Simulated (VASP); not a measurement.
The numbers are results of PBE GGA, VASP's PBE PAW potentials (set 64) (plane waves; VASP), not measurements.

A VASP calculation is set up with these files.

File KPOINTS:
```
kpoints
0
Monkhorst Pack
 3 3 1
0 0 0
```

### INCAR
```
SYSTEM = Al36Cu
PREC = Normal; ENCUT = 400; LREAL = Auto
LASPH = .TRUE.; ISYM = 0
EDIFF = 1E-5; NELM = 100; NELMIN = 4
ALGO = Fast; LMAXMIX = 4
ISMEAR = 1; SIGMA = 0.1
GGA = PE
IBRION = 2; NSW = 60; ISIF = 2
EDIFFG = -0.03
LWAVE = .FALSE.; LCHARG = .FALSE.
```

File POSCAR:
```
Al36Cu
1.0
  8.5611533216   0.0000000000   0.0000000000
  4.2805771590   7.4141765066   0.0000000000
  0.0000000000   0.0000000000  20.9409509579
Al Cu
36 1
Cartesian
  0.0000000000   0.0000000000   6.9753888822
  2.8537149201   0.0000000000   6.9753888822
  5.7074384015   0.0000000000   6.9753888822
  1.4268576261   2.4713896975   6.9753888822
  4.2805725463   2.4713896975   6.9753888822
  7.1342960276   2.4713896975   6.9753888822
  2.8537195329   4.9427868091   6.9753888822
  5.7074344530   4.9427868091   6.9753888822
  8.5611579343   4.9427868091   6.9753888822
  1.4268575154   0.8237965658   9.3054466134
  4.2805724356   0.8237965658   9.3054466134
  7.1342959169   0.8237965658   9.3054466134
  2.8537151416   3.2951862633   9.3054466134
  5.7074300617   3.2951862633   9.3054466134
  8.5611535430   3.2951862633   9.3054466134
  4.2805770483   5.7665833750   9.3054466134
  7.1342919684   5.7665833750   9.3054466134
  9.9880154497   5.7665833750   9.3054466134
  0.0000001107   1.6475931316  11.6355043445
  2.8537150309   1.6475931316  11.6355043445
  5.7074385122   1.6475931316  11.6355043445
  1.4268620174   4.1189902433  11.6355043445
  4.2805769376   4.1189902433  11.6355043445
  7.1343004189   4.1189902433  11.6355043445
  2.8537196436   6.5903799408  11.6355043445
  5.7074345637   6.5903799408  11.6355043445
  8.5611580450   6.5903799408  11.6355043445
  0.0000000000   0.0000000000  13.9655620757
  2.8537149201   0.0000000000  13.9655620757
  5.7074384015   0.0000000000  13.9655620757
  1.4268576261   2.4713896975  13.9655620757
  4.2805725463   2.4713896975  13.9655620757
  7.1342960276   2.4713896975  13.9655620757
  2.8537195329   4.9427868091  13.9655620757
  5.7074344530   4.9427868091  13.9655620757
  8.5611579343   4.9427868091  13.9655620757
  7.1343004189   4.1189902433  15.5286365371
```

POTCAR, in this order: Al Cu (PBE.64 set). Program: vasp_std.

The run wrote:

**OSZICAR**
```
...
RMM:  11    -0.130519729528E+03    0.10735E-04   -0.33616E-05   521   0.253E-02    0.941E-03
RMM:  12    -0.130519733269E+03   -0.37416E-05   -0.12252E-05   488   0.144E-02
   2 F= -.13051973E+03 E0= -.13050766E+03  d E =-.187509E+00
       N       E                     dE             d eps       ncg     rms          rms(c)
DAV:   1    -0.130530918477E+03   -0.11189E-01   -0.81014E+00   828   0.742E+00    0.342E-01
RMM:   2    -0.130536359611E+03   -0.54411E-02   -0.91428E-02   873   0.129E+00    0.155E-01
RMM:   3    -0.130538816037E+03   -0.24564E-02   -0.29616E-02  1018   0.749E-01    0.165E-01
RMM:   4    -0.130538727006E+03    0.89032E-04   -0.59681E-03  1070   0.260E-01    0.132E-01
RMM:   5    -0.130538690036E+03    0.36969E-04   -0.45858E-04   893   0.685E-02    0.130E-01
RMM:   6    -0.130538613213E+03    0.76823E-04   -0.16091E-04   729   0.486E-02    0.918E-02
RMM:   7    -0.130538531891E+03    0.81322E-04   -0.63233E-04   912   0.919E-02    0.634E-02
RMM:   8    -0.130538516595E+03    0.15295E-04   -0.73342E-05   651   0.440E-02    0.322E-02
RMM:   9    -0.130538509476E+03    0.71196E-05   -0.25588E-05   524   0.207E-02
   3 F= -.13053851E+03 E0= -.13052630E+03  d E =-.206285E+00
       N       E                     dE             d eps       ncg     rms          rms(c)
DAV:   1    -0.130552347202E+03   -0.13831E-01   -0.13583E-01   848   0.114E+00    0.116E-01
RMM:   2    -0.130552326660E+03    0.20542E-04   -0.57909E-03   900   0.326E-01    0.422E-02
RMM:   3    -0.130552510363E+03   -0.18370E-03   -0.18160E-03  1055   0.161E-01    0.518E-02
RMM:   4    -0.130552381717E+03    0.12865E-03   -0.33715E-04   988   0.728E-02    0.429E-02
RMM:   5    -0.130552386808E+03   -0.50911E-05   -0.58225E-05   612   0.290E-02
   4 F= -.13055239E+03 E0= -.13054084E+03  d E =-.138773E-01
       N       E                     dE             d eps       ncg     rms          rms(c)
DAV:   1    -0.130566179973E+03   -0.13798E-01   -0.47083E-01   800   0.210E+00    0.212E-01
RMM:   2    -0.130566081342E+03    0.98631E-04   -0.20418E-02   905   0.601E-01    0.778E-02
RMM:   3    -0.130566644592E+03   -0.56325E-03   -0.61146E-03  1057   0.286E-01    0.964E-02
RMM:   4    -0.130566269910E+03    0.37468E-03   -0.10747E-03  1061   0.129E-01    0.861E-02
RMM:   5    -0.130566286466E+03   -0.16555E-04   -0.19188E-04   858   0.449E-02    0.782E-02
RMM:   6    -0.130566300255E+03   -0.13789E-04   -0.93326E-05   649   0.485E-02    0.368E-02
RMM:   7    -0.130566300084E+03    0.17072E-06   -0.12023E-04   752   0.574E-02    0.565E-02
RMM:   8    -0.130566297496E+03    0.25885E-05   -0.26991E-05   539   0.201E-02
   5 F= -.13056630E+03 E0= -.13055597E+03  d E =-.277880E-01
       N       E                     dE             d eps       ncg     rms          rms(c)
DAV:   1    -0.130567571982E+03   -0.12719E-02   -0.74103E-02   856   0.839E-01    0.110E-01
RMM:   2    -0.130567553492E+03    0.18489E-04   -0.33610E-03   914   0.241E-01    0.360E-02
RMM:   3    -0.130567689008E+03   -0.13552E-03   -0.99676E-04  1061   0.115E-01    0.375E-02
RMM:   4    -0.130567588670E+03    0.10034E-03   -0.18925E-04   907   0.555E-02    0.249E-02
RMM:   5    -0.130567592782E+03   -0.41114E-05   -0.35284E-05   560   0.243E-02
   6 F= -.13056759E+03 E0= -.13055773E+03  d E =-.290833E-01
       N       E                     dE             d eps       ncg     rms          rms(c)
DAV:   1    -0.130579816503E+03   -0.12228E-01   -0.29086E-01   832   0.164E+00    0.108E-01
RMM:   2    -0.130579981821E+03   -0.16532E-03   -0.46102E-03   845   0.353E-01    0.601E-02
RMM:   3    -0.130580151469E+03   -0.16965E-03   -0.20169E-03  1050   0.189E-01    0.423E-02
RMM:   4    -0.130580101850E+03    0.49619E-04   -0.40694E-04   993   0.706E-02    0.429E-02
RMM:   5    -0.130580101408E+03    0.44131E-06   -0.71055E-05   640   0.443E-02
   7 F= -.13058010E+03 E0= -.13057084E+03  d E =-.125086E-01
       N       E                     dE             d eps       ncg     rms          rms(c)
DAV:   1    -0.130596451036E+03   -0.16349E-01   -0.26102E+00   820   0.496E+00    0.336E-01
RMM:   2    -0.130598826774E+03   -0.23757E-02   -0.45566E-02   829   0.116E+00    0.204E-01
RMM:   3    -0.130600360474E+03   -0.15337E-02   -0.24429E-02  1013   0.771E-01    0.162E-01
RMM:   4    -0.130600077032E+03    0.28344E-03   -0.70196E-03  1103   0.296E-01    0.134E-01
RMM:   5    -0.130600075723E+03    0.13090E-05   -0.72141E-04  1032   0.112E-01    0.129E-01
RMM:   6    -0.130600085647E+03   -0.99241E-05   -0.20348E-04   792   0.436E-02    0.112E-01
RMM:   7    -0.130600184186E+03   -0.98539E-04   -0.69116E-04   943   0.102E-01    0.701E-02
RMM:   8    -0.130600102027E+03    0.82159E-04   -0.40362E-04   849   0.922E-02    0.604E-02
RMM:   9    -0.130600106270E+03   -0.42427E-05   -0.63851E-05   656   0.250E-02
   8 F= -.13060011E+03 E0= -.13059205E+03  d E =-.325135E-01
       N       E                     dE             d eps       ncg     rms          rms(c)
DAV:   1    -0.130600480973E+03   -0.37895E-03   -0.82778E-02   960   0.878E-01    0.888E-02
RMM:   2    -0.130600535765E+03   -0.54792E-04   -0.13628E-03   848   0.186E-01    0.431E-02
RMM:   3    -0.130600638059E+03   -0.10229E-03   -0.63684E-04  1040   0.983E-02    0.242E-02
RMM:   4    -0.130600581163E+03    0.56896E-04   -0.12891E-04   813   0.410E-02    0.164E-02
RMM:   5    -0.130600583514E+03   -0.23506E-05   -0.24366E-05   527   0.284E-02
   9 F= -.13060058E+03 E0= -.13059262E+03  d E =-.329907E-01
       N       E                     dE             d eps       ncg     rms          rms(c)
DAV:   1    -0.130606509475E+03   -0.59283E-02   -0.61245E-01   792   0.221E+00    0.129E-01
RMM:   2    -0.130606732374E+03   -0.22290E-03   -0.82649E-03   873   0.448E-01    0.570E-02
RMM:   3    -0.130607017497E+03   -0.28512E-03   -0.34993E-03  1060   0.219E-01    0.497E-02
RMM:   4    -0.130606871373E+03    0.14612E-03   -0.42060E-04   980   0.663E-02    0.452E-02
RMM:   5    -0.130606869392E+03    0.19807E-05   -0.90604E-05   713   0.516E-02
  10 F= -.13060687E+03 E0= -.13059904E+03  d E =-.628588E-02
       N       E                     dE             d eps       ncg     rms          rms(c)
DAV:   1    -0.130608130063E+03   -0.12587E-02   -0.19092E-01   840   0.123E+00    0.806E-02
RMM:   2    -0.130608144403E+03   -0.14341E-04   -0.32290E-03   874   0.301E-01    0.593E-02
RMM:   3    -0.130608142071E+03    0.23325E-05   -0.11051E-03   974   0.186E-01    0.371E-02
RMM:   4    -0.130608142566E+03   -0.49505E-06   -0.40011E-04   916   0.670E-02    0.336E-02
RMM:   5    -0.130608142988E+03   -0.42254E-06   -0.42579E-05   582   0.338E-02
  11 F= -.13060814E+03 E0= -.13060042E+03  d E =-.755947E-02
       N       E                     dE             d eps       ncg     rms          rms(c)
DAV:   1    -0.130608228661E+03   -0.86095E-04   -0.21233E-02   912   0.413E-01    0.272E-02
RMM:   2    -0.130608228670E+03   -0.96061E-08   -0.43529E-04   897   0.872E-02    0.137E-02
RMM:   3    -0.130608238814E+03   -0.10144E-04   -0.11580E-04   777   0.418E-02    0.140E-02
RMM:   4    -0.130608233141E+03    0.56729E-05   -0.15896E-05   477   0.228E-02
  12 F= -.13060823E+03 E0= -.13060055E+03  d E =-.764963E-02
       N       E                     dE             d eps       ncg     rms          rms(c)
DAV:   1    -0.130610427981E+03   -0.21892E-02   -0.65393E-02   792   0.826E-01    0.880E-02
RMM:   2    -0.130610518125E+03   -0.90144E-04   -0.29303E-03   899   0.227E-01    0.362E-02
RMM:   3    -0.130610572051E+03   -0.53926E-04   -0.92595E-04  1020   0.137E-01    0.301E-02
RMM:   4    -0.130610536059E+03    0.35992E-04   -0.24075E-04   872   0.481E-02    0.332E-02
RMM:   5    -0.130610536452E+03   -0.39328E-06   -0.36672E-05   558   0.298E-02
  13 F= -.13061054E+03 E0= -.13060296E+03  d E =-.230331E-02
```

**OUTCAR**
```
------------------------ aborting loop because EDIFF is reached ----------------------------------------
  FORCE on cell =-STRESS in cart. coord.  units (eV):
  Direction    XX          YY          ZZ          XY          YZ          ZX
  --------------------------------------------------------------------------------------
  Total       -3.1424301     -3.1443579     -0.0556245      0.0016881     -0.0000110     -0.0000501
  in kB       -3.7877789     -3.7901025     -0.0670479      0.0020348     -0.0000132     -0.0000603
  external PRESSURE =      -2.5483098 kB  Pullay stress =       0.0000000 kB
  volume of cell :     1329.20
      direct lattice vectors                 reciprocal lattice vectors
     8.561153322  0.000000000  0.000000000     0.116806692 -0.067438381  0.000000000
     4.280577159  7.414176507  0.000000000     0.000000000  0.134876746  0.000000000
     0.000000000  0.000000000 20.940950958     0.000000000  0.000000000  0.047753323
 POSITION                                       TOTAL-FORCE (eV/Angst)
 -----------------------------------------------------------------------------------
     12.83741      7.41168      7.03097         0.008185      0.004727     -0.008690
      7.13428      7.40425      7.02530        -0.000013     -0.005000      0.007744
      9.99230      7.41168      7.03097        -0.008185      0.004717     -0.008668
      9.97940      2.47635      7.02529        -0.004337      0.002487      0.007744
      4.28915      2.47634      7.02530         0.004334      0.002500      0.007714
      7.13428      2.47660      6.94596        -0.000006      0.013924      0.004758
     11.41485      4.94775      7.03097        -0.000008     -0.009446     -0.008668
      5.71194      4.94017      6.94596         0.012057     -0.006967      0.004758
      8.55662      4.94017      6.94595        -0.012070     -0.006967      0.004769
      1.42302      0.82158      9.33734        -0.007625     -0.004401      0.017124
      4.28438      0.82158      9.33733         0.007613     -0.004393      0.017115
      7.13428      0.83841      9.33624         0.000020      0.006059     -0.008415
      2.85370      3.29959      9.33733         0.000000      0.008790      0.017117
      5.73091      3.30874      9.31210        -0.003055     -0.001766     -0.001730
      8.53764      3.30875      9.31210         0.003056     -0.001782     -0.001729
      4.29322      5.75926      9.33624         0.005257     -0.003010     -0.008414
      7.13428      5.73944      9.31211        -0.000015      0.003537     -0.001731
      9.97534      5.75926      9.33624        -0.005223     -0.003015     -0.008436
      8.55437      1.66403     11.59218         0.004021     -0.016081     -0.004016
      2.85370      1.64759     11.58272        -0.000029     -0.000016     -0.010249
      5.71419      1.66403     11.59217        -0.004014     -0.016063     -0.004001
      9.97039      4.11662     11.59215         0.016021      0.004505     -0.004142
      4.29819      4.11662     11.59217        -0.015917      0.004556     -0.004002
      7.13428      4.11898     11.70358        -0.000082     -0.000047     -0.004996
     11.41487      6.59038     11.58543         0.000029      0.000015     -0.000452
      5.71828      6.57629     11.59218        -0.011918      0.011521     -0.004017
      8.55029      6.57630     11.59215         0.011914      0.011621     -0.004140
      0.00578      0.00334     13.87974        -0.006308     -0.003639     -0.004076
      2.85370      0.00460     13.91541        -0.000004      0.003997     -0.015827
      5.70165      0.00337     13.87971         0.006403     -0.003506     -0.004112
      1.43083      2.46908     13.91541         0.003460     -0.002003     -0.015828
      4.27656      2.46908     13.91538        -0.003501     -0.002022     -0.015833
      7.13428      2.39815     14.00104         0.000042      0.009333      0.014381
      2.85374      4.93609     13.87972         0.000165      0.007298     -0.004112
      5.64400      4.97939     14.00105         0.008106     -0.004631      0.014382
      8.62475      4.97950     14.00069        -0.008774     -0.005066      0.015383
      7.13458      4.11915     15.68919         0.000400      0.000234      0.023297
 -----------------------------------------------------------------------------------
    total drift:                                0.000558      0.000320     -0.044418
  FREE ENERGIE OF THE ION-ELECTRON SYSTEM (eV)
  ---------------------------------------------------
  free  energy   TOTEN  =      -130.6105364523 eV

  energy  without entropy=     -130.5878183543  energy(sigma->0) =     -130.60296375

 reached required accuracy - stopping structural energy minimisation
```
(Selected blocks of OUTCAR.)

File CONTCAR:
```
Al36Cu
   1.00000000000000
     8.5611533216000009    0.0000000000000000    0.0000000000000000
     4.2805771589999999    7.4141765065999996    0.0000000000000000
     0.0000000000000000    0.0000000000000000   20.9409509579000002
  Al              Cu
    36     1
Direct
     0.9996634247375178    0.9996634342675571    0.3357521634297753
     0.3340013537107146    0.9986604843055464    0.3354811861865533
     0.6673362912973163    0.9996629860153239    0.3357522352487087
     0.9986604374563318    0.3340014103408997    0.3354811748053220
     0.3340010799858716    0.3340011489794018    0.3354812692429555
     0.6663137911567417    0.3340355452569549    0.3316927367540909
     0.9996629716734973    0.6673363018055650    0.3357522300578862
     0.3340355156434145    0.6663138052580349    0.3316927414298109
     0.6663135646673023    0.6663135488948992    0.3316922940213293
     0.1108120802476805    0.1108120872087899    0.4458888261384509
     0.4450385603942828    0.1108121297410746    0.4458887298719680
     0.7767906349226702    0.1130815289622638    0.4458364973789096
     0.1108121143091510    0.4450386000561712    0.4458887174790728
     0.4462723883167330    0.4462724623502465    0.4446838062651884
     0.7741171828044986    0.4462729751860402    0.4446839508292382
     0.1130815325465420    0.7767906090185689    0.4458364919530400
     0.4462729484797842    0.7741172129465842    0.4446839629140863
     0.7767907453025816    0.7767907650217394    0.4458364061548918
     0.8869880357377150    0.2244391033430460    0.5535649828225195
     0.2222211635640716    0.2222211972780865    0.5531132389868001
     0.5552364619006488    0.2244390489639814    0.5535645497602626
     0.8869902095135735    0.5552357508947752    0.5535638890206170
     0.2244390440754349    0.5552364537616906    0.5535645533789486
     0.5555540752878041    0.5555540661609486    0.5588846235840006
     0.8888884434597553    0.8888884967028635    0.5532427087420729
     0.2244391106686953    0.8869880677335995    0.5535649828737158
     0.5552357050258584    0.8869902496162672    0.5535638784846476
     0.0004503613697876    0.0004502344881770    0.6628036390349575
     0.3330212717178792    0.0006198754245494    0.6645069234770801
     0.6657635976854536    0.0004543503442276    0.6628025112223330
     0.0006197947658796    0.3330213457442712    0.6645069398429777
     0.3330208593558945    0.3330208957752328    0.6645055758556001
     0.6716043050592596    0.3234550922887716    0.6685964160778458
     0.0004543650786427    0.6657636137496986    0.6628025238755595
     0.3234552117558858    0.6716042560795851    0.6685964637542687
     0.6716192247070076    0.6716192608094540    0.6685794180030592
     0.5555781416181235    0.5555776052251160    0.7492107610414536
```

The cell holds a wide vacuum, so values per volume refer to the whole cell.

The cell is a thin slab with vacuum, built from Al (fcc): Cu adatom in an hcp hollow site of the close-packed face (directly above an Al atom of the second layer), one end point of a hop between hollow sites.
